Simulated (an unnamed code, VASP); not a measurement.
# Cross-check of Pb (Pb(111) film of 2 layers) between VASP and the unnamed code, part 2 of 2

Aim: how closely do two programs agree when they are given the same cell, functional and k mesh? The cell is taken from a series of runs on this material, whose earlier steps may have relaxed, scaled, displaced or heated it; both programs get it as it stands.

VASP 6.6.1 and the unnamed code.

So far: The structure; the unnamed code: zone-centre phonons, PBE.

## 3. VASP: zone-centre phonons, PBE

Level of this step: PBE; plane waves and PAW (Pb_d) (VASP).

The same cell, functional, mesh and smearing now go to VASP, with its own data sets.

Lines of VASP's logs that name or quote its potential files are left out.

Input file INCAR:

```
SYSTEM = Pb
PREC = Accurate
ENCUT = 500
EDIFF = 1E-08
NELM = 120
ISMEAR = 1
SIGMA = 0.2
LREAL = .FALSE.
ALGO = Normal
GGA = PE
NBANDS = 20
LORBIT = 11
LWAVE = .FALSE.
LCHARG = .FALSE.
ISIF = 2
IBRION = 8
LASPH = .TRUE.
GGA_COMPAT = .FALSE.
NELMDL = -8
KPAR = 2
```

Input file POSCAR:

```
Pb
1.0
    3.5309195441      0.0000000000      0.0000000000
   -1.7654597721      3.0578660239      0.0000000000
    0.0000000000      0.0000000000     29.5157663076
Pb
2
Direct
    0.9999999999      1.0000000000      0.1901731783
    0.3333333333      0.6666666666      0.2793345368
```

Input file KPOINTS:

```
Automatic mesh
0
Gamma
6 6 1
0 0 0
```

Potentials, in the order of the species: Pb_d (PBE family, release 64).

Command:

```sh
mpirun -np 2 vasp_std
```

Numbers of over 12 decimals in the logs are rounded to 6 here.

Output:

```text
[banner, memory and clock lines left out]
running    2 mpi-ranks, on    1 nodes
 distrk:  each k-point on    1 cores,    2 groups
 distr:  one band on    1 cores,    1 groups

 POSCAR found type information on POSCAR Pb
 POSCAR found :  1 types and       2 ions
 LDA part: xc-table for (Slater+PW92), standard interpolation
 POSCAR, INCAR and KPOINTS ok, starting setup
 FFT: planning ... GRIDC
 FFT: planning ... GRID_SOFT
 FFT: planning ... GRID
 WAVECAR not read
 entering main loop
       N       E                     dE             d eps       ncg     rms          rms(c)
DAV:   1     0.262009481968E+03    0.26201E+03   -0.11435E+04   328   0.104E+03
DAV:   2     0.157602187484E+02   -0.24625E+03   -0.24104E+03   308   0.331E+02
DAV:   3    -0.603296328667E+01   -0.21793E+02   -0.21716E+02   340   0.135E+02
DAV:   4    -0.679405613682E+01   -0.76109E+00   -0.76095E+00   352   0.352E+01
DAV:   5    -0.682671353454E+01   -0.32657E-01   -0.32657E-01   372   0.591E+00
DAV:   6    -0.682764432463E+01   -0.93079E-03   -0.93079E-03   396   0.109E+00
DAV:   7    -0.682768262303E+01   -0.38298E-04   -0.38298E-04   408   0.166E-01
DAV:   8    -0.682768399743E+01   -0.13744E-05   -0.13739E-05   396   0.264E-02    0.883E-01
DAV:   9    -0.678309029190E+01    0.44594E-01   -0.51327E-02   312   0.229E+00    0.522E-01
DAV:  10    -0.676069603627E+01    0.22394E-01   -0.50610E-02   312   0.184E+00    0.198E-01
DAV:  11    -0.675593240741E+01    0.47636E-02   -0.68077E-03   348   0.671E-01    0.547E-02
DAV:  12    -0.675517341957E+01    0.75899E-03   -0.12716E-03   316   0.244E-01    0.335E-02
DAV:  13    -0.675489537297E+01    0.27805E-03   -0.49754E-04   312   0.100E-01    0.174E-02
DAV:  14    -0.675539040110E+01   -0.49503E-03   -0.17579E-04   332   0.548E-02    0.764E-03
[...]
DAV:  19    -0.675591121703E+01   -0.24764E-04   -0.14416E-06   256   0.294E-03    0.566E-04
DAV:  20    -0.675592271641E+01   -0.11499E-04   -0.43694E-07   312   0.260E-03    0.269E-04
DAV:  21    -0.675593039801E+01   -0.76816E-05   -0.29314E-07   244   0.138E-03    0.135E-04
DAV:  22    -0.675593173351E+01   -0.13355E-05   -0.22077E-08   256   0.690E-04    0.108E-04
DAV:  23    -0.675593249176E+01   -0.75825E-06   -0.10335E-08   232   0.521E-04    0.292E-05
DAV:  24    -0.675593261164E+01   -0.11988E-06   -0.77036E-10   236   0.338E-04    0.249E-05
DAV:  25    -0.675593266835E+01   -0.56717E-07    0.57546E-10   208   0.155E-04    0.754E-06
DAV:  26    -0.675593267487E+01   -0.65124E-08    0.10825E-09   252   0.870E-05
   1 F= -.67559327E+01 E0= -.67522604E+01  d E =-.110169E-01
 Linear response reoptimize wavefunctions to high precision
DAV:   1    -0.675593267979E+01   -0.49226E-08    0.10841E-09   200   0.644E-05
DAV:   2    -0.675593267992E+01   -0.12915E-09    0.11196E-09   240   0.265E-05
DAV:   3    -0.675593267996E+01   -0.38199E-10    0.11272E-09   240   0.161E-05
 Linear response DOF=           2
 Linear response progress:
  Degree of freedom:   1/  2
       N       E                     dE             d eps       ncg     rms          rms(c)
RMM:   1    -0.320125583665E+00   -0.32013E+00   -0.21290E-01  1137   0.495E+00
RMM:   2    -0.322314756828E+00   -0.21892E-02   -0.12491E-02  1311   0.102E+00    0.204E-02
RMM:   3    -0.322421706003E+00   -0.10695E-03   -0.16184E-03  1376   0.319E-01    0.127E-02
RMM:   4    -0.322277504274E+00    0.14420E-03   -0.12499E-04  1342   0.961E-02    0.629E-03
RMM:   5    -0.322244084211E+00    0.33420E-04   -0.18573E-05  1361   0.332E-02    0.318E-03
RMM:   6    -0.322211282665E+00    0.32802E-04   -0.29830E-06  1380   0.121E-02    0.410E-04
RMM:   7    -0.322209169099E+00    0.21136E-05   -0.63766E-07  1435   0.441E-03    0.181E-04
RMM:   8    -0.322206572161E+00    0.25969E-05   -0.35609E-07  1426   0.169E-03    0.869E-05
RMM:   9    -0.322206135397E+00    0.43676E-06   -0.17851E-07  1419   0.747E-04    0.691E-05
RMM:  10    -0.322205091316E+00    0.10441E-05   -0.12710E-07  1410   0.372E-04    0.915E-06
RMM:  11    -0.322205135751E+00   -0.44436E-07   -0.41519E-08  1475   0.178E-04    0.843E-06
RMM:  12    -0.322205076669E+00    0.59083E-07   -0.29691E-08  1448   0.856E-05    0.378E-06
RMM:  13    -0.322205072759E+00    0.39097E-08   -0.95316E-10  1490   0.464E-05    0.192E-06
 first order change of Fermi-energy   0.30374E-03
 force on displaced ion       1 direction 1 :  -0.712  -0.000   0.000
 Linear response progress:
  Degree of freedom:   2/  2
       N       E                     dE             d eps       ncg     rms          rms(c)
RMM:   1    -0.382624415395E+00   -0.38262E+00   -0.19602E-01   390   0.505E+00
RMM:   2    -0.385332409184E+00   -0.27080E-02   -0.13801E-02   470   0.105E+00    0.324E-02
RMM:   3    -0.385536902854E+00   -0.20449E-03   -0.18688E-03   490   0.324E-01    0.178E-02
RMM:   4    -0.385451710060E+00    0.85193E-04   -0.16465E-04   493   0.113E-01    0.106E-02
RMM:   5    -0.385417559293E+00    0.34151E-04   -0.27359E-05   486   0.416E-02    0.485E-03
RMM:   6    -0.385413152122E+00    0.44072E-05   -0.40857E-06   497   0.154E-02    0.140E-03
RMM:   7    -0.385422392617E+00   -0.92405E-05   -0.63791E-07   478   0.630E-03    0.582E-04
RMM:   8    -0.385425857029E+00   -0.34644E-05   -0.22406E-07   489   0.322E-03    0.303E-04
RMM:   9    -0.385428527763E+00   -0.26707E-05   -0.10707E-07   444   0.186E-03    0.200E-04
RMM:  10    -0.385431116793E+00   -0.25890E-05   -0.53340E-08   518   0.912E-04    0.126E-04
RMM:  11    -0.385434622622E+00   -0.35058E-05   -0.68319E-08   515   0.582E-04    0.635E-05
RMM:  12    -0.385435159994E+00   -0.53737E-06   -0.20007E-08   453   0.343E-04    0.347E-05
RMM:  13    -0.385435250585E+00   -0.90592E-07   -0.82620E-09   521   0.216E-04    0.205E-05
RMM:  14    -0.385435229814E+00    0.20771E-07   -0.54120E-09   516   0.139E-04    0.101E-05
RMM:  15    -0.385435250786E+00   -0.20972E-07   -0.79880E-10   476   0.672E-05    0.762E-06
RMM:  16    -0.385435392452E+00   -0.14167E-06   -0.11180E-09   522   0.693E-05    0.358E-06
RMM:  17    -0.385435403081E+00   -0.10629E-07   -0.13932E-09   517   0.277E-05    0.251E-06
RMM:  18    -0.385435401220E+00    0.18608E-08   -0.32840E-10   531   0.296E-05    0.122E-06
 first order change of Fermi-energy  -0.15961E+01
 force on displaced ion       1 direction 3 :  -0.000  -0.000  -3.435
 Linear response finished
```

From OUTCAR (step 3):

```text
ion  position               nearest neighbor table
   1  1.000  0.000  0.190-   2 3.33   2 3.33   2 3.33
   2  0.333  0.667  0.279-   1 3.33   1 3.33   1 3.33

  LATTYP: Found a hexagonal cell.
 ALAT       =     3.5309195441
 C/A-ratio  =     8.3592293563

 Subroutine GETGRP returns: Found 12 space group operations
 (whereof  6 operations were pure point group operations)

The static configuration has the point symmetry C_3v.
 The point group associated with its full space group is D_3d.

 Found      7 irreducible k-points:

   k-points           NKPTS =      7   k-points in BZ     NKDIM =      7   number of bands    NBANDS=     20

   dimension x,y,z NGX =    28 NGY =   28 NGZ =  216
   dimension x,y,z NGXF=    56 NGYF=   56 NGZF=  432

   ENCUT  =  500.0 eV  36.75 Ry    6.06 a.u.   6.44  6.44 53.81*2*pi/ulx,y,z

   NELECT =      28.0000    total number of electrons

 k-points in reciprocal lattice and weights: Automatic mesh
   0.00000000  0.00000000  0.00000000       0.028
   0.16666667 -0.00000000  0.00000000       0.167
   0.33333333  0.00000000  0.00000000       0.167
   0.50000000 -0.00000000  0.00000000       0.083
   0.16666667  0.16666667  0.00000000       0.167
   0.33333333  0.16666667  0.00000000       0.333
   0.33333333  0.33333333  0.00000000       0.056

 average (electrostatic) potential at core
       1 -99.1386       2 -99.1386

  Total        0.0549170      0.0549170      0.4457195     -0.0000000      0.0000000      0.0000000
  in kB        0.2760943      0.2760943      2.2408455     -0.0000000      0.0000000      0.0000000
  external PRESSURE =       0.9310113 kB  Pullay stress =       0.0000000 kB

  energy-cutoff  :      500.00
  volume of cell :      318.68
      direct lattice vectors                 reciprocal lattice vectors
     3.530919544  0.000000000  0.000000000     0.283212344  0.163512723  0.000000000
    -1.765459772  3.057866024  0.000000000     0.000000000  0.327025446  0.000000000
     0.000000000  0.000000000 29.515766308     0.000000000  0.000000000  0.033880198

 POSITION                                       TOTAL-FORCE (eV/Angst)
 -----------------------------------------------------------------------------------
      3.53092      0.00000      5.61311         0.000000      0.000000     -0.179697
     -0.00000      2.03858      8.24477        -0.000000     -0.000000      0.179697
 -----------------------------------------------------------------------------------
    total drift:                                0.000000      0.000000      0.000008

 Eigenvectors and eigenvalues of the dynamical matrix
 ----------------------------------------------------

   1 f  =    2.846710 THz    17.886405 2PiTHz   94.956017 cm-1    11.773040 meV
             X         Y         Z           dx          dy          dz
      3.530920  0.000000  5.613107     0.000000    0.000000   -0.707107
     -0.000000  2.038577  8.244773    -0.000000    0.000000    0.707107

   2 f  =    1.295956 THz     8.142733 2PiTHz   43.228446 cm-1     5.359642 meV
             X         Y         Z           dx          dy          dz
      3.530920  0.000000  5.613107     0.544965   -0.450570    0.000000
     -0.000000  2.038577  8.244773    -0.544965    0.450570    0.000000

   3 f  =    1.295956 THz     8.142733 2PiTHz   43.228446 cm-1     5.359642 meV
             X         Y         Z           dx          dy          dz
      3.530920  0.000000  5.613107    -0.450570   -0.544965   -0.000000
     -0.000000  2.038577  8.244773     0.450570    0.544965    0.000000

   4 f  =    0.000000 THz     0.000000 2PiTHz    0.000001 cm-1     0.000000 meV
             X         Y         Z           dx          dy          dz
      3.530920  0.000000  5.613107    -0.083885   -0.702114    0.000000
     -0.000000  2.038577  8.244773    -0.083885   -0.702114    0.000000

   5 f  =    0.000000 THz     0.000000 2PiTHz    0.000000 cm-1     0.000000 meV
             X         Y         Z           dx          dy          dz
      3.530920  0.000000  5.613107    -0.000000    0.000000    0.707107
     -0.000000  2.038577  8.244773     0.000000    0.000000    0.707107

   6 f/i=    0.000000 THz     0.000000 2PiTHz    0.000001 cm-1     0.000000 meV
             X         Y         Z           dx          dy          dz
      3.530920  0.000000  5.613107     0.702114   -0.083885   -0.000000
     -0.000000  2.038577  8.244773     0.702114   -0.083885    0.000000

 ELASTIC MODULI CONTR FROM IONIC RELAXATION (kBar)
 Direction    XX          YY          ZZ          XY          YZ          ZX
 --------------------------------------------------------------------------------
 XX         -17.6472     -4.3202    -35.8780      0.0000     11.9321     -0.0000
 YY          -4.3202    -17.6472    -35.8780      0.0000    -11.9321      0.0000
 ZZ         -35.8780    -35.8780   -117.1944      0.0000     -0.0000     -0.0000
 XY           0.0000      0.0000      0.0000     -6.6635      0.0000     12.3069
 YZ          11.9321    -11.9321     -0.0000      0.0000    -21.3665      0.0000
 ZX          -0.0000      0.0000     -0.0000     12.3069      0.0000    -22.7299
 --------------------------------------------------------------------------------
```

## 4. Side by side

Known differences besides the potentials themselves: the unnamed code cuts the interaction across the vacuum, VASP repeats the sheet without a dipole correction; VASP's run holds the zone centre alone; the cutoff is 420 eV in the unnamed code and 500 eV in VASP. Total energies have different zeros and are not compared.

Both answers:

| quantity | unnamed code | VASP | difference |
| --- | --- | --- | --- |
| optical mode 1 to 2 (cm⁻¹) | 42.3 | 43.2 | -0.9 |
| optical mode 3 (cm⁻¹) | 95.1 | 95.0 | +0.11 % |

Modes are paired by rising frequency, not by their patterns, so a pair may set unlike modes beside each other; they are those without the splitting of longitudinal modes. Where the cell holds vacuum, a pressure given here is an average over it and none of the material.

## 5. Outcome

```yaml
r_m_s_difference_of_the_optical_zone_centre_modes_each_program_s_sorted_by_frequency_zone_centre_phonons_pbe: 0.77 cm⁻¹
```

**Reading.** The r.m.s. difference of the optical zone-centre modes, each program's sorted by frequency is 0.77 cm⁻¹ (zone-centre phonons, PBE). Such differences can come from data sets, numerical settings and the points named under the comparisons, not from the functional's error against experiment.

[Lines on the potential files, build, host, timing and source positions are cut from VASP's logs without a mark.]

[Logs are printed without paths, hosts, clocks, repeated set-up lines and the standing remarks that a program may print on its own settings, such as how far it seeks lower states.]

[Hosts, paths, dates, database ids (printed as entryN), source tags and the programs' standing remarks are cut or masked in the printed files.]

[VASP runs that did not converge can be left out without a line of their own.]
